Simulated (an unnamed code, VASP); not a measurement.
**ZrInSn (ZrInSn in the AlB2 type) in two plane-wave programs**

One calculation is typed for both programs; each brings its own data sets. How far apart do they land? The cell is generated by rule, not measured, and may not be a known phase. The cell is taken from a series of runs on this material, whose earlier steps may have relaxed, scaled, displaced or heated it; both programs get it as it stands.

Program: the unnamed code. Level of theory: plane waves, with VASP 6.6.1 beside it; PBE. Results are calculated unless marked as measured.

The structure was built from a prototype and need not be the compound's stable phase.

## Step 1: Starting point

The structure is hexagonal, space group P-6m2 (No. 187). Conventional cell: a = 4.379 Å, b = 4.379 Å, c = 4.598 Å, α = 90.00°, β = 90.00°, γ = 120.00°. Nearest to Zr lie 6 Sn at 3.42 Å and 6 In at 3.42 Å. Nearest to Sn lie 3 In at 2.53 Å and 6 Zr at 3.42 Å. In has 3 Sn at 2.53 Å and 6 Zr at 3.42 Å nearest. Farther neighbours are not listed.

## Step 2: VASP: single point, PBE

A single point takes one fixed geometry, so differences don't come from the geometry; what else differs is listed under the comparison.

Lines of VASP's logs that name or quote its potential files are left out.

The input, INCAR:

```
SYSTEM = ZrInSn
PREC = Accurate
ENCUT = 500
EDIFF = 1E-06
NELM = 120
ISMEAR = 0
SIGMA = 0.1
LREAL = .FALSE.
ALGO = Normal
GGA = PE
NBANDS = 25
LASPH = .TRUE.
LORBIT = 11
LWAVE = .FALSE.
LCHARG = .FALSE.
ISIF = 2
GGA_COMPAT = .FALSE.
```

The input, POSCAR:

```
ZrInSn
1.0
    4.3787800000      0.0000000000      0.0000000000
   -2.1893900000      3.7921300000      0.0000000000
    0.0000000000      0.0000000000      4.5977200000
Zr Sn In
1 1 1
Direct
    0.0000000000      0.0000000000      0.0000000000
    0.3333333333      0.6666666667      0.5000000000
    0.6666666667      0.3333333333      0.5000000000
```

The input, KPOINTS:

```
Automatic mesh
0
Gamma
6 6 4
0 0 0
```

The projector-augmented-wave data sets are Zr_sv, Sn_d and In_d (PBE family, release 64).

Launch:

```bash
mpirun -np 1 vasp_std
```

Numbers of over 12 decimals in the logs are rounded to 6 here.

What it wrote:

```text
[banner, memory and clock lines left out]
running    1 mpi-ranks, on    1 nodes
 distrk:  each k-point on    1 cores,    1 groups
 distr:  one band on    1 cores,    1 groups

 POSCAR found type information on POSCAR ZrSnIn
 POSCAR found :  3 types and       3 ions
 LDA part: xc-table for (Slater+PW92), standard interpolation
 POSCAR, INCAR and KPOINTS ok, starting setup
 FFT: planning ... GRIDC
 FFT: planning ... GRID_SOFT
 FFT: planning ... GRID
 WAVECAR not read
 entering main loop
       N       E                     dE             d eps       ncg     rms          rms(c)
DAV:   1     0.412231524569E+03    0.41223E+03   -0.19242E+04  1059   0.213E+03
DAV:   2     0.303857978196E+02   -0.38185E+03   -0.37492E+03  1082   0.520E+02
DAV:   3    -0.123115276636E+02   -0.42697E+02   -0.42233E+02  1334   0.180E+02
DAV:   4    -0.143842326326E+02   -0.20727E+01   -0.20647E+01  1686   0.369E+01
DAV:   5    -0.144462349979E+02   -0.62002E-01   -0.61930E-01  1474   0.540E+00    0.939E+00
DAV:   6    -0.131858148847E+02    0.12604E+01   -0.66475E+00  1331   0.986E+00    0.363E+00
DAV:   7    -0.131386928096E+02    0.47122E-01   -0.43220E-01  1503   0.616E+00    0.190E+00
DAV:   8    -0.131247401782E+02    0.13953E-01   -0.39910E-02  1552   0.217E+00    0.636E-01
DAV:   9    -0.131237677744E+02    0.97240E-03   -0.35595E-03  1435   0.652E-01    0.239E-01
DAV:  10    -0.131236647930E+02    0.10298E-03   -0.73595E-04  1663   0.240E-01    0.349E-02
DAV:  11    -0.131236471542E+02    0.17639E-04   -0.37218E-05  1358   0.599E-02    0.171E-02
DAV:  12    -0.131236469777E+02    0.17649E-06   -0.75346E-06  1535   0.196E-02
   1 F= -.13123647E+02 E0= -.13119410E+02  d E =-.847316E-02
```

From OUTCAR (step 2):

```text
ion  position               nearest neighbor table
   1  0.000  0.000  0.000-   2 3.42   2 3.42   3 3.42   3 3.42   2 3.42   3 3.42   2 3.42   3 3.42
                             3 3.42   3 3.42   2 3.42   2 3.42
   2  0.333  0.667  0.500-   3 2.53   3 2.53   3 2.53   1 3.42   1 3.42   1 3.42   1 3.42   1 3.42
                             1 3.42
   3  0.667  0.333  0.500-   2 2.53   2 2.53   2 2.53   1 3.42   1 3.42   1 3.42   1 3.42   1 3.42
                             1 3.42

  LATTYP: Found a hexagonal cell.
 ALAT       =     4.3787800000
 C/A-ratio  =     1.0500002284

 Subroutine GETGRP returns: Found 12 space group operations
 (whereof 12 operations were pure point group operations)

The static configuration has the point symmetry D_3h.

 Found     21 irreducible k-points:

   k-points           NKPTS =     21   k-points in BZ     NKDIM =     21   number of bands    NBANDS=     25

   dimension x,y,z NGX =    32 NGY =   32 NGZ =   36
   dimension x,y,z NGXF=    64 NGYF=   64 NGZF=   72

   ENCUT  =  500.0 eV  36.75 Ry    6.06 a.u.   7.98  7.98  8.38*2*pi/ulx,y,z

   NELECT =      39.0000    total number of electrons

 k-points in reciprocal lattice and weights: Automatic mesh
   0.00000000  0.00000000  0.00000000       0.007
   0.16666667 -0.00000000  0.00000000       0.042
   0.33333333 -0.00000000  0.00000000       0.042
   0.50000000 -0.00000000  0.00000000       0.021
   0.16666667  0.16666667  0.00000000       0.042
   0.33333333  0.16666667  0.00000000       0.083
   0.33333333  0.33333333  0.00000000       0.014
   0.00000000  0.00000000  0.25000000       0.014
   0.16666667 -0.00000000  0.25000000       0.083
[...]
0.33333333  0.16666667  0.50000000       0.083
   0.33333333  0.33333333  0.50000000       0.014

 average (electrostatic) potential at core
       1 -76.3270       2 -98.8732       3 -93.3355

 E-fermi :   8.9335

 k-point     1 :       0.0000    0.0000    0.0000
  band No.  band energies     occupation
    ...
     15      -2.2003      2.00000
     16       6.4271      2.00000
     17       6.9386      2.00000
     18       6.9386      2.00000
     19       7.3262      2.00000
     20       9.0699      0.05372
     21       9.2885      0.00000
     22       9.2885      0.00000
     23      10.7635      0.00000
     24      10.7805      0.00000
    ...

 k-point     2 :       0.1667   -0.0000    0.0000
  band No.  band energies     occupation
    ...
     15      -1.9080      2.00000
     16       5.2374      2.00000
     17       6.4066      2.00000
     18       6.7178      2.00000
     19       7.4550      2.00000
     20       9.2149      0.00007
     21       9.2407      0.00001
     22       9.6815      0.00000
     23       9.9337      0.00000
     24      10.1454      0.00000
    ...

 k-point     3 :       0.3333   -0.0000    0.0000
  band No.  band energies     occupation
    ...
     15      -1.0448      2.00000
     16       2.8805      2.00000
     17       6.2237      2.00000
     18       6.4593      2.00000
     19       7.2654      2.00000
     20       9.1494      0.00226
     21       9.3042      0.00000
     22       9.7864      0.00000
     23      10.2053      0.00000
     24      10.2566      0.00000
    ...

  Total        6.4129181      6.4129021     -6.1285306      0.0000000      0.0000000      0.0000000
  in kB      134.5821349    134.5818000   -128.6139504      0.0000000      0.0000000      0.0000000
  external PRESSURE =      46.8499948 kB  Pullay stress =       0.0000000 kB

  energy-cutoff  :      500.00
  volume of cell :       76.34
      direct lattice vectors                 reciprocal lattice vectors
     4.378780000  0.000000000  0.000000000     0.228374113  0.131852020  0.000000000
    -2.189390000  3.792130000  0.000000000     0.000000000  0.263704040  0.000000000
     0.000000000  0.000000000  4.597720000     0.000000000  0.000000000  0.217499108

 POSITION                                       TOTAL-FORCE (eV/Angst)
 -----------------------------------------------------------------------------------
      0.00000      0.00000      0.00000        -0.000000      0.000000      0.000000
     -0.00000      2.52809      2.29886         0.000000     -0.000000      0.000000
      2.18939      1.26404      2.29886        -0.000000      0.000000      0.000000
 -----------------------------------------------------------------------------------
    total drift:                               -0.000000      0.000006      0.000000

  FREE ENERGIE OF THE ION-ELECTRON SYSTEM (eV)
  ---------------------------------------------------
  free  energy   TOTEN  =       -13.1236469777 eV

  energy  without entropy=      -13.1151738130  energy(sigma->0) =      -13.11941040

 total charge
# of ion       s       p       d       tot
------------------------------------------
    1        2.101   5.916   1.603   9.620
    2        1.132   1.413  10.027  12.572
    3        0.881   0.978   9.886  11.745
--------------------------------------------------
tot          4.114   8.307  21.517  33.938

[... 3 further parts left out ...]
```

The run ends at a pressure of 4.68 GPa.

## Step 3: unnamed code: single point, PBE

The unnamed code runs on its PAW soft_1 files.

The same cell, functional, mesh and smearing now go to the unnamed code, which takes its cutoff from its data sets.

The input, input.yaml:

```yaml
crystal:
  lattice:
    - [4.37878, 0.0, 0.0]
    - [-2.18939, 3.79213, 0.0]
    - [0.0, 0.0, 4.59772]
  atoms:
    - { symbol: Zr, position: [0.0, 0.0, 0.0] }
    - { symbol: Sn, position: [0.33333333, 0.66666667, 0.5] }
    - { symbol: In, position: [0.66666667, 0.33333333, 0.5] }
kpoints:
  mp_grid: { grid: [6, 6, 4] }
hamiltonian:
  xc: pbe
  pseudopotentials: { kind: paw, paw: { folder: soft_1 } }
scf:
  occupations: { method: gaussian, width: 0.1 }
output:
  forces: true
  stress: true
  eigenvalues: true
```

Launch:

```bash
dft run input.yaml --threads 4 --pin off --max-ram 12288MiB --backend cpu --events-out ev --progress --plain --runs-dir out
```

What it wrote:

```text
Engine: dft, x86_64-unknown-linux-gnu
Pseudopotentials: kind: paw
Pseudopotential: Zr, paw, valence charge 12, recommended cutoff 420 eV (normal), soft_1/Zr.paw
Pseudopotential: Sn, paw, valence charge 14, recommended cutoff 420 eV (normal), soft_1/Sn.paw
Pseudopotential: In, paw, valence charge 13, recommended cutoff 420 eV (normal), soft_1/In.paw
Functional definition: PBE
  parameter kappa = 0.804
  parameter beta = 0.066725
  exchange = pbe_x(kappa = kappa, mu = beta*pi^2/3)
  correlation = pbe_c(beta = beta)
Crystal: 3 atoms, lattice volume = 76.345 Å³
Basis set: ecut = 420 eV, 1509 PW (Γ), exchange–correlation on 60×60×64 points (8 copies of the dense FFT grid, shifted against one another)
Bands: 24, of which v1, the nominal top of the filled ones, is band 20 counted from 1 (19 counted from 0)
Symmetry: 12 space group operations
Space group: P-6m2 (ITA 187), of the structure as read, at distance tolerance 4.2e-5 Å
k-points: 21 of 144 (time reversal used)
Non-local potential: Zr, projectors of the file, l = 0: 3, l = 1: 2, l = 2: 2, l = 3: 1
Non-local potential: Sn, projectors of the file, l = 0: 2, l = 1: 2, l = 2: 2, l = 3: 1
Non-local potential: In, projectors of the file, l = 0: 2, l = 1: 2, l = 2: 2, l = 3: 1
PAW form: soft (Blöchl's): semilocal exchange-correlation on the pseudo side does not see the compensation charge
PAW one-centre angular grid: Zr, 590 points (default); XC on 64 Gauss nodes
PAW one-centre angular grid: Sn, 590 points (default); XC on 64 Gauss nodes
PAW one-centre angular grid: In, 590 points (default); XC on 64 Gauss nodes
Initial density: superposition of atomic densities (chi_scale 0.1, normalization cell, long waves kept (reshape's long-wave potential 0.00 eV rms))
Initial wavefunctions: pseudopotential atomic-orbital guess
Functional: x = pbe(κ = 0.804, μ = 0.219515), c = pbe(β = 0.066725)
SCF iter   1: F=—  HF=-15804.814935 eV  |F-HF|=—  |Δ(HF+E_count)|=         —  Δρ=3.73e-2  dr2=2.44e0  ethr=3.10e-3  ⟨swp⟩=6.0  Hψ=2452  notcnv=0
preconditioner: auto → Kerker (q_TF=auto, 2.439 Å⁻¹)  [metal: Δε(μ)=0.022 eV  Ē_g=13.506 eV  σ=0.100 eV  W_gap=0.13  n_scr=20 (ndim 8)  ℏωp=23.7 eV  f_vac=0.000  D(μ)=2.94/eV (n_scr^D=20)]
SCF iter   2: F=—  HF=-15804.315963 eV  |F-HF|=—  |Δ(HF+E_count)|=   4.99e-1  Δρ=1.68e-2  dr2=2.95e-1  ethr=3.10e-3  ⟨swp⟩=3.3  Hψ=1082  notcnv=0  defer=1
SCF iter   3: F=—  HF=-15804.269712 eV  |F-HF|=—  |Δ(HF+E_count)|=   4.63e-2  Δρ=7.29e-3  dr2=4.37e-2  ethr=7.56e-4  ⟨swp⟩=2.2  Hψ=712  notcnv=0  defer=1
SCF iter   4: F=—  HF=-15804.261232 eV  |F-HF|=—  |Δ(HF+E_count)|=   8.48e-3  Δρ=9.04e-4  dr2=9.48e-4  ethr=1.12e-4  ⟨swp⟩=3.0  Hψ=865  notcnv=0  defer=1
SCF iter   5: F=—  HF=-15804.261190 eV  |F-HF|=—  |Δ(HF+E_count)|=   4.26e-5  Δρ=2.54e-4  dr2=8.15e-5  ethr=2.43e-6  ⟨swp⟩=2.8  Hψ=935  notcnv=0  defer=1
SCF iter   6: F=—  HF=-15804.261160 eV  |F-HF|=—  |Δ(HF+E_count)|=   2.94e-5  Δρ=8.98e-5  dr2=1.47e-5  ethr=2.09e-7  ⟨swp⟩=2.0  Hψ=791  notcnv=0  defer=1
SCF iter   7: F=—  HF=-15804.261157 eV  |F-HF|=—  |Δ(HF+E_count)|=   2.92e-6  Δρ=2.64e-5  dr2=9.10e-7  ethr=3.76e-8  ⟨swp⟩=2.9  Hψ=827  notcnv=0  defer=1
SCF iter   8: F=-15804.261157 eV  HF=-15804.261157 eV  |F-HF|=1.15e-8  |Δ(HF+E_count)|=   1.23e-7  Δρ=7.88e-6  dr2=4.86e-8  ethr=2.56e-10  ⟨swp⟩=7.1  Hψ=2525  notcnv=0
SCF 1 converged in 8 iterations: F = -15804.261157 eV  dr2 = 4.86e-8
  greatest PAW one-centre occupation: 0.996 electrons in one spin orbital (limit 2), on the Zr atom at site 0 (counted from 0), in its partial waves of l = 0
SCF converged after 8 iterations
Free energy (F): -15804.261157 eV
Harris-Foulkes:  -15804.261157 eV  (|F-HF|=1.15e-8)
Internal energy: -15804.252726 eV  (E = F + TS)
E sigma→0 (E₀):  -15804.256942 eV
Entropy (-TS):   -0.008431 eV (-2.810 meV/atom)
Fermi energy:    12.388615 eV
--- Per-component energies (eV) ---
  E_band       = -212.537160
  E_kinetic    = 705.009732
  E_local      = -2896.285777  (includes V_loc(G=0)·N_el)
  E_nonlocal   = 547.263482
  E_hartree    = 1240.880827
  E_xc         = -423.541858
  E_vxc        = -352.761980  (∫ρ·V_xc dr)
  E_paw        = -11544.076285  (= ΣΔE_a)
  E_vpaw       = -697.519484  (= ΣTr[D̂ρ^β])
  E_aug_tail   = 0.000412  (compensation charges beyond the density's cutoff)
  E_ewald      = -3433.503258
  E_smearing   = -0.008431  (= −TS)
  E_closure    = 0.000000  (closes the sum)
  Σ components = -15804.261157   (vs F -15804.261157, Δ=0.00e0)
--- Forces (eV/Å), atoms counted from 1 ---
  atom   1  Zr    -0.00000000     0.00000000    -0.00000000
  atom   2  Sn     0.00000000     0.00000000    -0.00000000
  atom   3  In     0.00000000    -0.00000000     0.00000000
  max |Σ_I F_I| component: 6.71e-17 eV/Å
--- Stress (GPa, compression-positive) ---
       13.464479       0.000000      -0.000000
       -0.000000      13.464479      -0.000000
       -0.000000      -0.000000     -12.832593
  P = ⅓ Tr σ = 4.6988 GPa (46.988 kbar)
--- Band table (eV; the first three rows and the last of 21) ---
  k-point 0: bands = [... 16 lower, 10.3926, 10.3926, 10.7819, 12.5234, 12.7435, 12.7435, 14.2190, 14.2362]
  k-point 1: bands = [... 16 lower, 10.7926, 10.7926, 11.9935, 12.0829, 12.0829, 12.9703, 13.4952, 13.4952]
  k-point 2: bands = [... 16 lower, 11.5344, 11.5344, 11.8926, 11.8926, 12.1901, 12.1901, 12.7319, 13.4466]
  k-point 20: bands = [... 16 lower, 7.7610, 9.4913, 10.0429, 12.7280, 13.3796, 13.4768, 13.7954, 14.2335]
```

The job ended after 2.5 s (4 threads of Intel Xeon Platinum 8375C at 2.90GHz (Ice Lake), shared host; peak memory 0.47 GiB).

In the SCF lines HF is the Harris–Foulkes energy and dr2 the Hartree energy of the density residual, in eV; the loop may stop once dr2 is under the threshold and the program's other checks hold. Hψ counts applications of the Hamiltonian.

The run ends at a pressure of 4.70 GPa.

## Step 4: Side by side

Known differences besides the potentials themselves: the cutoff is 420 eV in the unnamed code and 500 eV in VASP. Total energies have different zeros and are not compared.

The two programs side by side:

```
      quantity  unnamed  VASP  difference
pressure (GPa)    4.70  4.68       +0.01
```

## Step 5: Summary of results

```
difference in pressure (single point, PBE) : 0.014 GPa
```

The difference in pressure is 0.014 GPa (single point, PBE), within the 1 GPa picked in this series as the mark of a large difference. Such differences can come from data sets, numerical settings and the points named under the comparisons, not from the functional's error against experiment.

[Lines on the potential files, build, host, timing and source positions are cut from VASP's logs without a mark.]

[Logs are printed without paths, hosts, clocks, repeated set-up lines and the standing remarks that a program may print on its own settings, such as how far it seeks lower states.]

[Hosts, paths, dates, database ids (printed as entryN), source tags and the programs' standing remarks are cut or masked in the printed files.]

[VASP runs that did not converge can be left out without a line of their own.]
